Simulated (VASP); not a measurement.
Data:

```yaml
crystal:
  lattice:
    - [3.31754, 0.00000, 0.00000]
    - [0.00000, 5.15931, 0.00000]
    - [0.00000, 0.00000, 29.39954]
  atoms:
    - { symbol: Sc, position: [0.50000, 0.50000, 0.32417] }
    - { symbol: Sc, position: [0.00000, 0.00000, 0.28992] }
    - { symbol: Sc, position: [0.00000, 0.50000, 0.41793] }
    - { symbol: Sc, position: [0.50000, 0.00000, 0.38324] }
    - { symbol: Sc, position: [0.50000, 0.50000, 0.51643] }
    - { symbol: Sc, position: [0.00000, 0.00000, 0.48357] }
    - { symbol: Sc, position: [0.00000, 0.50000, 0.61676] }
    - { symbol: Sc, position: [0.50000, 0.00000, 0.58207] }
    - { symbol: Sc, position: [0.50000, 0.50000, 0.71008] }
    - { symbol: Sc, position: [0.00000, 0.00000, 0.67583] }
```

Method: PBE GGA, VASP's PBE PAW potentials (set 64) (plane waves; VASP 6.6.1). Run with PREC = Normal, 400 eV cut-off, 8×6×1 Γ-centred mesh, first-order Methfessel-Paxton smearing of 0.10 eV, potentials Sc_sv.

### Question
Predict the energy per atom (σ→0), band gap (on the k-mesh) with the smallest direct gap where there is one.

### Answer

band gap (on the k-mesh): none (metal, semimetal or under 0.01 eV)
energy per atom (σ→0): -578.0 kJ/mol-atom

The absolute energy has meaning only against runs of the same code, potentials and settings.

The cell is a thin slab with vacuum, built from Sc (hcp): (100) face.
